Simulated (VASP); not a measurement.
VASP runs on RuAl (CsCl type) share one base input (PBE GGA, plane waves, VASP's PBE PAW potentials (set 64)) and change the settings named in each case.

POSCAR:
```
RuAl
2.990
  1.0000000000   0.0000000000   0.0000000000
  0.0000000000   1.0000000000   0.0000000000
  0.0000000000   0.0000000000   1.0000000000
Al Ru
1 1
Direct
  0.5000000000   0.5000000000   0.5000000000
  0.0000000000   0.0000000000   0.0000000000
```

File KPOINTS:
```
K-points
0
gamma
 10 10 10
```

INCAR:
```
SYSTEM = RuAl
PREC = Accurate
ENCUT = 550
EDIFF = 1E-7
NELM = 100
ALGO = Normal
LREAL = .FALSE.
LASPH = .TRUE.
ISMEAR = 1
SIGMA = 0.1
GGA = PE
LMAXMIX = 4
LWAVE = .FALSE.
LCHARG = .FALSE.
ISIF = 2
```

POTCAR, in this order: Al Ru_pv (PBE.64 set). Program: vasp_std.

```
change                     electronic steps
-------------------------  ----------------
base run                                 13
NBANDS = 10, NEDOS = 601                 13
NBANDS = 11, NEDOS = 601                 13
NBANDS = 13, NEDOS = 601                 13
NBANDS = 17, NEDOS = 601                 13
NBANDS = 25, NEDOS = 601                 13
NBANDS = 41, NEDOS = 601                 13
NBANDS = 73, NEDOS = 601                 13
NBANDS = 137, NEDOS = 601                13
```

The compound is RuAl in the CsCl type structure. The cell was not relaxed at this level. The electron count is odd and the run is not spin-polarised, which forces a metal.
